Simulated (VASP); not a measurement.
# Ga2AsN (P1) in VASP: further runs

Runs on Ga2AsN. Level: PBEsol. Tasks: single point.

Program: VASP 6.6.1. These are calculated values, not measurements. Logs are shortened: lines on timing, memory, paths and dates and some standing lists are left out, and cuts for length are marked.

**1. The cell of the first run**

The typed cell holds 4 atoms: a = 6.307 Å, b = 6.307 Å, c = 6.307 Å, α = 32.96°, β = 32.96°, γ = 32.96°.

**2. Single point, PBEsol**

INCAR reads:

```
PREC = Accurate
ENCUT = 520
EDIFF = 1E-6
ISMEAR = -1
SIGMA = 0.19
LREAL = False
LASPH = True
NELM = 120
ALGO = Normal
ISIF = 2
LWAVE = False
LCHARG = False
GGA = PS
NBANDS = 26
GGA_COMPAT = False
```

KPOINTS reads:

```
regular mesh
0
Gamma
  4 4 4
```

POSCAR reads:

```
Ga2AsN
1.0
    1.7890990000      1.0329370000      5.9588720000
   -1.7890990000      1.0329370000      5.9588720000
    0.0000000000     -2.0658730000      5.9588720000
N As Ga
1 1 2
Direct
    0.0108877492      0.0377599346     -0.0324598886
    0.4970623694      0.4934426703      0.5225182304
    0.6657596313      0.6903524571      0.5670287342
    0.1158329638      0.0744428563      0.1358553671
```

Potentials or basis: VASP PAW PBE potentials, release 64 (N, As, Ga_d).

Launch:

```bash
$ cat potpaw_PBE.64/N/POTCAR potpaw_PBE.64/As/POTCAR potpaw_PBE.64/Ga_d/POTCAR > POTCAR
$ mpirun -np 1 vasp_std > vasp.out
```

OUTCAR:

```text
PREC = Accurate
   ENCUT = 520
   EDIFF = 1E-6
   ISMEAR = -1
   LREAL = False
   LASPH = True
   NELM = 120
   ISIF = 2
   GGA = PS

 ion  position               nearest neighbor table
   1  0.011  0.038  0.968-   4 1.86   3 2.03   3 2.19   3 2.20
   2  0.497  0.493  0.523-   4 2.28   4 2.37   4 2.39   3 2.46
   3  0.666  0.690  0.567-   1 2.03   1 2.19   1 2.20   2 2.46
   4  0.116  0.074  0.136-   1 1.86   2 2.28   2 2.37   2 2.39

  LATTYP: Found a trigonal (rhomboedric) cell.
 ALAT       =     6.3068208782
 COS(alpha) =     0.8390549040

  Lattice vectors:

 A1 = (   1.7890990000,   1.0329370000,   5.9588720000)
 A2 = (  -1.7890990000,   1.0329370000,   5.9588720000)
 A3 = (   0.0000000000,  -2.0658730000,   5.9588720000)

Analysis of symmetry for initial positions (statically):
=====================================================================
 Subroutine PRICEL returns:
 Original cell was already a primitive cell.

 Routine SETGRP: Setting up the symmetry group for a
 trigonal (rhombohedral) supercell.

 Subroutine GETGRP returns: Found  1 space group operations
 (whereof  1 operations were pure point group operations)
 out of a pool of 12 trial point group operations.

The static configuration has the point symmetry C_1 .

Analysis of symmetry for dynamics (positions and initial velocities):
=====================================================================
 Subroutine PRICEL returns:
 Original cell was already a primitive cell.

 Routine SETGRP: Setting up the symmetry group for a
 trigonal (rhombohedral) supercell.

 Subroutine GETGRP returns: Found  1 space group operations
 (whereof  1 operations were pure point group operations)
 out of a pool of 12 trial point group operations.

The dynamic configuration has the point symmetry C_1 .

 Subroutine INISYM returns: Found  1 space group operations
 (whereof  1 operations are pure point group operations),
 and found     1 'primitive' translations

----------------------------------------------------------------------------------------

                                     Primitive cell

  volume of cell :      66.0729

  direct lattice vectors                    reciprocal lattice vectors
     1.789099000  1.032937000  5.958872000     0.279470281  0.161352261  0.055938990
    -1.789099000  1.032937000  5.958872000    -0.279470281  0.161352261  0.055938990
     0.000000000 -2.065873000  5.958872000     0.000000000 -0.322704522  0.055939017

  length of vectors
     6.306820878  6.306820878  6.306820654     0.327516962  0.327516962  0.327516995

  position of ions in fractional coordinates (direct lattice)
     0.010887749  0.037759935  0.967540111
     0.497062369  0.493442670  0.522518230
     0.665759631  0.690352457  0.567028734
     0.115832964  0.074442856  0.135855367

  ion indices of the primitive-cell ions
   primitive index   ion index
                 1           1
                 2           2
                 3           3
                 4           4

----------------------------------------------------------------------------------------

 KPOINTS: regular mesh

Automatic generation of k-mesh.
 Grid dimensions read from file:
 generate k-points for:    4    4    4

 Generating k-lattice:

  Cartesian coordinates                     Fractional coordinates (reciprocal lattice)
     0.069867570  0.040338065  0.013984747     0.250000000  0.000000000  0.000000000
    -0.069867570  0.040338065  0.013984747     0.000000000  0.250000000  0.000000000
     0.000000000 -0.080676131  0.013984754     0.000000000  0.000000000  0.250000000

  Length of vectors
     0.081879241  0.081879241  0.081879249

  Shift w.r.t. Gamma in fractional coordinates (k-lattice)
     0.000000000  0.000000000  0.000000000

 Subroutine IBZKPT returns following result:
 ===========================================

 Found     36 irreducible k-points:

 Following reciprocal coordinates:
            Coordinates               Weight
  0.000000  0.000000  0.000000      1.000000
  0.250000  0.000000  0.000000      2.000000
  0.000000  0.250000  0.000000      2.000000
  0.000000  0.000000  0.250000      2.000000
  0.500000  0.000000  0.000000      1.000000
  0.000000  0.500000  0.000000      1.000000
[... 16 lines left out ...]
  0.250000  0.250000  0.250000      2.000000
  0.500000  0.250000  0.250000      2.000000
 [... further k-points ...]
   k-points           NKPTS =     36   k-points in BZ     NKDIM =     36   number of bands    NBANDS=     26
   number of dos      NEDOS =    301   number of ions     NIONS =      4
   total plane-waves  NPLWV = 110592
   dimension x,y,z NGX =    48 NGY =   48 NGZ =   48
   dimension x,y,z NGXF=    96 NGYF=   96 NGZF=   96
   ions per type =               1   1   2
   NGX,Y,Z   is equivalent  to a cutoff of  12.65, 12.65, 12.65 a.u.
   NGXF,Y,Z  is equivalent  to a cutoff of  25.31, 25.31, 25.31 a.u.
 SYSTEM =  unknown system
   PREC   = accura    normal or accurate (medium, high low for compatibility)
   ISTART =      0    job   : 0-new  1-cont  2-samecut
   ICHARG =      2    charge: 1-file 2-atom 10-const
   ISPIN  =      1    spin polarized calculation?
   LNONCOLLINEAR =      F non collinear calculations
   LSORBIT =      F    spin-orbit coupling
   LASPH  =      T    aspherical Exc in radial PAW
   ENCUT  =  520.0 eV  38.22 Ry    6.18 a.u.  11.73 11.73 11.73*2*pi/ulx,y,z
   NELM   =    120;   NELMIN=  2; NELMDL= -5     # of ELM steps
   EDIFF  = 0.1E-05   stopping-criterion for ELM
   LREAL  =      F    real-space projection
   EDIFFG = 0.1E-04   stopping-criterion for IOM
   NSW    =      0    number of steps for IOM
   IBRION =     -1    ionic relax: 0-MD 1-quasi-New 2-CG
   NFREE  =      0    steps in history (QN), initial steepest desc. (CG)
   ISIF   =      2    stress and relaxation
   ISYM   =      2    0-nonsym 1-usesym 2-fastsym
   POTIM  = 0.5000    time-step for ionic-motion
   TEBEG  =    0.0;   TEEND  =   0.0 temperature during run
   PSTRESS=    0.0 pullay stress
   NELECT =      36.0000    total number of electrons
   NUPDOWN=      -1.0000    fix difference up-down
   EMIN   =  10.00;   EMAX   =-10.00  energy-range for DOS
   EFERMI =   0.00;   METHOD = LEGACY
   ISMEAR =    -1;   SIGMA  =   0.19  broadening in eV -4-tet -1-fermi 0-gaus
   EFERMI_NEDOS =   21; number of points for ismear=-14 and -15
   IALGO  =     38    algorithm
   IMIX   =      4    mixing-type and parameters
     AMIX     =   0.40;   BMIX     =  1.00
     AMIX_MAG =   1.60;   BMIX_MAG =  1.00
  volume/ion in A,a.u.               =      16.52       111.47
  Fermi-wavevector in a.u.,A,eV,Ry     =   1.337112  2.526776 24.325437  1.787869
  Thomas-Fermi vector in A             =   2.465686
   LORBIT       =      0    0 simple, 1 ext, 2 COOP (PROOUT), +10 PAW based schemes
   GGA     = PS    functional components
   LHFCALC =     F    Hartree Fock is set to
   AEXX    =    0.0000 exact exchange contribution
   IVDW    =     0    specifies the selected vdW correction
   LEPSILON=     F    determine dielectric tensor
   LRPA    =     F    only Hartree local field effects (RPA)
 non-spin polarized calculation
  energy-cutoff  :      520.00
  volume of cell :       66.07
 maximum number of plane-waves:      1822
 NGX is ok and might be reduce to    48
   NGX = 23   NGY = 23   NGZ = 23

 number of electron      36.0000004 magnetization

 Free energy of the ion-electron system (eV)
  ---------------------------------------------------
  ext. energy  EPLUGINS =         0.00000000
  ---------------------------------------------------
  free energy    TOTEN  =       -20.57450929 eV

  energy without entropy =      -20.49675927  energy(sigma->0) =      -20.53563428

 E-fermi :   5.6281     XC(G=0): -10.7136

 val. band max:        5.6229025475   @ k =   0.5000   0.5000   0.5000
 cond. band min:       5.6576794321   @ k =   0.0000   0.5000   0.5000
 fundamental gap:      0.0347768846
 Fermi energy:         5.6281258516

 k-point     1 :       0.0000    0.0000    0.0000
  band No.  band energies     occupation
      1     -11.1765      2.00000
      2     -10.0846      2.00000
      3     -10.0125      2.00000
      4      -9.9800      2.00000
      5      -9.9507      2.00000
      6      -9.9370      2.00000
[... 18 lines left out ...]
     25      11.6945      0.00000
     26      12.8414      0.00000

 k-point     2 :       0.2500    0.0000    0.0000
  band No.  band energies     occupation
      1     -11.0814      2.00000
      2     -10.0736      2.00000
      3     -10.0097      2.00000
      4      -9.9620      2.00000
      5      -9.9260      2.00000
      6      -9.8774      2.00000
[... 18 lines left out ...]
     25      13.2390      0.00000
     26      13.4878      0.00000

 k-point     3 :       0.0000    0.2500    0.0000
  band No.  band energies     occupation
      1     -11.0814      2.00000
      2     -10.0748      2.00000
      3     -10.0124      2.00000
      4      -9.9608      2.00000
      5      -9.9251      2.00000
      6      -9.8832      2.00000
[... 18 lines left out ...]
     25      13.2984      0.00000
     26      13.5248      0.00000

 k-point     4 :       0.0000    0.0000    0.2500
  band No.  band energies     occupation
      1     -11.0721      2.00000
      2     -10.0762      2.00000
      3      -9.9947      2.00000
      4      -9.9553      2.00000
      5      -9.9245      2.00000
      6      -9.8825      2.00000
[... 18 lines left out ...]
     25      12.9621      0.00000
     26      13.2111      0.00000
[... 496 lines left out ...]
      1     -11.0264      2.00000
      2     -10.0757      2.00000
      3     -10.0052      2.00000
      4      -9.9770      2.00000
      5      -9.8964      2.00000
      6      -9.8221      2.00000
[... 18 lines left out ...]
     25      14.1922      0.00000
     26      15.1710      0.00000

 k-point    23 :       0.2500    0.2500    0.2500
  band No.  band energies     occupation
      1     -11.1610      2.00000
      2     -10.0770      2.00000
      3     -10.0114      2.00000
      4      -9.9693      2.00000
      5      -9.9502      2.00000
      6      -9.9361      2.00000
[... 18 lines left out ...]
     25      11.9887      0.00000
     26      13.5650      0.00000

 k-point    24 :       0.5000    0.2500    0.2500
  band No.  band energies     occupation
      1     -11.0720      2.00000
      2     -10.0652      2.00000
      3     -10.0085      2.00000
      4      -9.9631      2.00000
      5      -9.9248      2.00000
      6      -9.8773      2.00000
[... 18 lines left out ...]
     25      13.4655      0.00000
     26      14.0924      0.00000

 [... further k-points ...]

------------------------ aborting loop because EDIFF is reached ----------------------------------------

  FORCE on cell =-STRESS in cart. coord.  units (eV):
  Direction    XX          YY          ZZ          XY          YZ          ZX
  --------------------------------------------------------------------------------------
  -------------------------------------------------------------------------------------
  Total        0.6353456      0.1364267      2.3312440     -0.6130596     -0.0132410      0.5801171
  in kB       15.4062594      3.3081615     56.5294739    -14.8658564     -0.3210756     14.0670441
  external PRESSURE =      25.0812983 kB  Pullay stress =       0.0000000 kB

 VOLUME and BASIS-vectors are now :
 -----------------------------------------------------------------------------
  energy-cutoff  :      520.00
  volume of cell :       66.07
      direct lattice vectors                 reciprocal lattice vectors
     1.789099000  1.032937000  5.958872000     0.279470281  0.161352261  0.055938990
    -1.789099000  1.032937000  5.958872000    -0.279470281  0.161352261  0.055938990
     0.000000000 -2.065873000  5.958872000     0.000000000 -0.322704522  0.055939017

 POSITION                                       TOTAL-FORCE (eV/Angst)
 -----------------------------------------------------------------------------------
     -0.04808     -1.94856      6.05533         0.041367      0.439775     -1.181516
      0.00648     -0.05633      9.01591         0.641048     -0.199847      0.413582
     -0.04400      0.22937     11.45975         0.005372     -0.634138     -0.046452
      0.07405     -0.08412      1.94337        -0.687786      0.394211      0.814386
 -----------------------------------------------------------------------------------
    total drift:                                0.000008      0.000006      0.000240

  FREE ENERGIE OF THE ION-ELECTRON SYSTEM (eV)
  ---------------------------------------------------
  free  energy   TOTEN  =       -20.5745092928 eV

  energy  without entropy=      -20.4967592749  energy(sigma->0) =      -20.53563428
```

Wall time 2.6 min (1 thread of Intel Xeon 8481C, shared host); peak memory 0.35 GiB.

What came out:

```yaml
Free_energy: -20.5745 eV
Pressure: 2.5 GPa
Largest_force: 1.261 eV/Å
Band_gap_on_the_k_mesh: zero (bands 18 and 19 overlap by 0.20 eV)
```

Forces on the atoms (eV/Å):
```
N    0.041  0.440 -1.182
As   0.641 -0.200  0.414
Ga   0.005 -0.634 -0.046
Ga  -0.688  0.394  0.814
```

Stress tensor (GPa, compression positive):
```
 1.54 -1.49  1.41
-1.49  0.33 -0.03
 1.41 -0.03  5.65
```

Caveat: the k points lie up to 0.51 Å⁻¹ apart; the atoms stand as in a frame of molecular dynamics; semilocal functionals underestimate gaps, and a narrow one can read as zero; the PAW data sets were made with another functional, which shifts forces and pressure a little.

**3. Single point, PBEsol**

This run uses another cell than the first one, of 16.56 Å³/atom.

INCAR reads:

```
PREC = Accurate ; ENCUT = 520
EDIFF = 1E-6 ; ISMEAR = -1
SIGMA = 0.19 ; LREAL = F
LASPH = T ; NELM = 120
ALGO = Normal ; ISIF = 2
LWAVE = F ; LCHARG = F
GGA = PS ; NBANDS = 26
GGA_COMPAT = F
```

KPOINTS is that of step 2.

POSCAR reads:

```
Ga2AsN
1.0
    1.7904520000      1.0337180000      5.9633790000
   -1.7904520000      1.0337180000      5.9633790000
    0.0000000000     -2.0674360000      5.9633790000
N As Ga
1 1 2
Direct
   -0.0016097078      0.0602344523     -0.0550626701
    0.4992739291      0.4867608877      0.5300366922
    0.6765952906      0.7109720848      0.5417185210
    0.1163671395      0.0646489141      0.1463656205
```

Potentials or basis: VASP PAW PBE potentials, release 64 (N, As, Ga_d).

Launch:

```bash
$ cat potpaw_PBE.64/N/POTCAR potpaw_PBE.64/As/POTCAR potpaw_PBE.64/Ga_d/POTCAR > POTCAR
$ mpirun -np 1 vasp_std > vasp.out
```

OUTCAR:

```text
PREC = Accurate
   ENCUT = 520
   EDIFF = 1E-6
   ISMEAR = -1
   LREAL = F
   LASPH = T
   NELM = 120
   ISIF = 2
   GGA = PS

 ion  position               nearest neighbor table
   1  0.998  0.060  0.945-   4 1.96   3 1.98   3 2.15   3 2.23
   2  0.499  0.487  0.530-   4 2.28   4 2.39   4 2.39   3 2.50
   3  0.677  0.711  0.542-   1 1.98   1 2.15   1 2.23   2 2.50   4 2.89
   4  0.116  0.065  0.146-   1 1.96   2 2.28   2 2.39   2 2.39   3 2.89

  LATTYP: Found a trigonal (rhomboedric) cell.
[... 895 lines left out ...]
  Direction    XX          YY          ZZ          XY          YZ          ZX
  --------------------------------------------------------------------------------------
  -------------------------------------------------------------------------------------
  Total        0.5098513      0.0650821      0.4263791     -0.4742035      0.2855313      0.4615872
  in kB       12.3351857      1.5745753     10.3156843    -11.4727349      6.9080558     11.1674986
  external PRESSURE =       8.0751484 kB  Pullay stress =       0.0000000 kB

 VOLUME and BASIS-vectors are now :
 -----------------------------------------------------------------------------
  energy-cutoff  :      520.00
  volume of cell :       66.22
      direct lattice vectors                 reciprocal lattice vectors
     1.790452000  1.033718000  5.963379000     0.279259092  0.161230303  0.055896721
    -1.790452000  1.033718000  5.963379000    -0.279259092  0.161230303  0.055896721
     0.000000000 -2.067436000  5.963379000     0.000000000 -0.322460607  0.055896721

 POSITION                                       TOTAL-FORCE (eV/Angst)
 -----------------------------------------------------------------------------------
      1.67972     -0.85928     11.94800         0.311639      0.564456      0.435263
      0.02240     -0.07654      9.04091         0.643793     -0.253405      0.292629
     -0.06155      0.31438     11.50506        -0.108414     -1.003771     -0.537945
      0.09260     -0.11548      1.95230        -0.847018      0.692720     -0.189946
 -----------------------------------------------------------------------------------
    total drift:                               -0.000019     -0.000213      0.000391

  FREE ENERGIE OF THE ION-ELECTRON SYSTEM (eV)
  ---------------------------------------------------
  free  energy   TOTEN  =       -20.5298618986 eV

  energy  without entropy=      -20.4517955072  energy(sigma->0) =      -20.49082870
```

OSZICAR:

```text
N       E                     dE             d eps       ncg     rms          rms(c)
DAV:   1     0.244735205437E+03    0.24474E+03   -0.16952E+04  1914   0.221E+03
DAV:   2     0.900769189790E+01   -0.23573E+03   -0.22491E+03  2072   0.448E+02
DAV:   3    -0.213854134583E+02   -0.30393E+02   -0.29798E+02  2260   0.129E+02
DAV:   4    -0.224480410142E+02   -0.10626E+01   -0.10574E+01  2222   0.253E+01
DAV:   5    -0.224697650405E+02   -0.21724E-01   -0.21697E-01  2368   0.339E+00    0.778E+00
DAV:   6    -0.206936091247E+02    0.17762E+01   -0.58982E+00  3058   0.328E+01    0.374E+00
DAV:   7    -0.205566495485E+02    0.13696E+00   -0.10387E+00  2188   0.975E+00    0.225E+00
DAV:   8    -0.205363091498E+02    0.20340E-01   -0.28350E-01  2324   0.347E+00    0.715E-01
DAV:   9    -0.205297765697E+02    0.65326E-02   -0.25814E-02  2466   0.180E+00    0.313E-01
DAV:  10    -0.205299396765E+02   -0.16311E-03   -0.54691E-03  2580   0.745E-01    0.131E-01
DAV:  11    -0.205298454705E+02    0.94206E-04   -0.83489E-04  2534   0.333E-01    0.845E-02
DAV:  12    -0.205298624158E+02   -0.16945E-04   -0.15694E-04  2040   0.815E-02    0.157E-02
DAV:  13    -0.205298621725E+02    0.24332E-06   -0.24789E-05  2718   0.532E-02    0.939E-03
DAV:  14    -0.205298618986E+02    0.27388E-06   -0.47992E-06  1984   0.153E-02
   1 F= -.20529862E+02 E0= -.20490829E+02  d E =-.780664E-01
```

It took 2.1 min on 1 thread of Intel Xeon (Emerald Rapids), shared host; peak memory 0.36 GiB.

Results:

```
Free energy            : -20.5299 eV
Pressure               : 0.8 GPa
Largest force          : 1.144 eV/Å
Band gap on the k mesh : zero (bands 18 and 19 overlap by 0.26 eV)
```

Forces in eV/Å, atoms in the order of the input:
```
N    0.312  0.564  0.435
As   0.644 -0.253  0.293
Ga  -0.108 -1.004 -0.538
Ga  -0.847  0.693 -0.190
```

Stress tensor (GPa, compression positive):
```
 1.23 -1.15  1.12
-1.15  0.16  0.69
 1.12  0.69  1.03
```

Caveat: the k points lie up to 0.51 Å⁻¹ apart; the atoms stand as in a frame of molecular dynamics; semilocal functionals underestimate gaps, and a narrow one can read as zero; the PAW data sets were made with another functional, which shifts forces and pressure a little.

The gap in the log of VASP goes by the Fermi energy; the results here count the filled bands.